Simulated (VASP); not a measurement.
Set up this calculation in VASP 6.6.1, as the native input.

```yaml
Task: electrostatic potential
Functional: PBE
Potentials_or_basis: VASP PAW PBE potentials, release 64 (Al, N, Si, C)
Cutoff: 520 eV
k_mesh: 7 × 5 × 2
Occupations: gaussian, width 0.05 eV
Spin: no spin polarisation
Further_INCAR_settings: ALGO = Normal; EDIFF = 1e-07
```

The structure of AlSiCN (an interface model) lies in POSCAR:

```
AlSiCN                                  
1.0
    3.0836857290      0.0000000000      0.0000000000
    0.0000000000      4.3609901800      0.0000000000
    0.0000000000      0.0000000000     12.4400031340
  Al              N               Si              C             
     4     4     4     4
Direct
     0.0000000000000000    0.9926436204869175    0.9988722499491899
     0.5000000000000000    0.4816311025192453    0.1249114796450355
     0.0000000000000000    0.9816178699329974    0.2518786694889564
     0.5000000000000000    0.4926369931856220    0.3778978964761887
     0.0000000000000000    0.2306611885437896    0.1272057381064687
     0.5000000000000000    0.7315708767323541    0.9980166290403097
     0.0000000000000000    0.2315901634734404    0.3787538257195623
     0.5000000000000000    0.7306718715026339    0.2495824641342218
     0.0000000000000000    0.0086131695463695    0.5026039194104470
     0.5000000000000000    0.5182775516743015    0.6267347550809276
     0.0000000000000000    0.0182793875843177    0.7500102827484301
     0.5000000000000000    0.5086067295355814    0.8741516282069661
     0.0000000000000000    0.2677681075123841    0.6244051499457562
     0.5000000000000000    0.7688377053899498    0.5037835401715938
     0.0000000000000000    0.2688264018857633    0.8729693454674308
     0.5000000000000000    0.7677672604943324    0.7523414376085104
```

One way to write it, as run:

INCAR

```
SYSTEM = AlSiCN
PREC = Accurate
ENCUT = 520
EDIFF = 1E-7
ISMEAR = 0
SIGMA = 0.05
LREAL = .FALSE.
LASPH = .TRUE.
NELM = 100
ALGO = Normal
ISIF = 2
LWAVE = .FALSE.
LCHARG = .TRUE.
GGA = PE
LVHAR = .TRUE.
KPAR = 8
```

KPOINTS

```
regular mesh
0
G
  7 5 2
  0 0 0
```

Potentials or basis: VASP PAW PBE potentials, release 64 (Al, N, Si, C).

Launch:

```bash
$ cat potpaw_PBE.64/Al/POTCAR potpaw_PBE.64/N/POTCAR potpaw_PBE.64/Si/POTCAR potpaw_PBE.64/C/POTCAR > POTCAR
$ mpirun -np 8 vasp_std > vasp.out
```

It gave:

```
Pressure               : 2.5 GPa
Largest force          : 0.019 eV/Å
Band gap on the k mesh : 1.55 eV, direct
```

It took 83 s on 8 MPI ranks on AMD EPYC 7R43 64-Core Processor (Zen 3), with other jobs on the host, peak memory 0.33 GiB a rank.
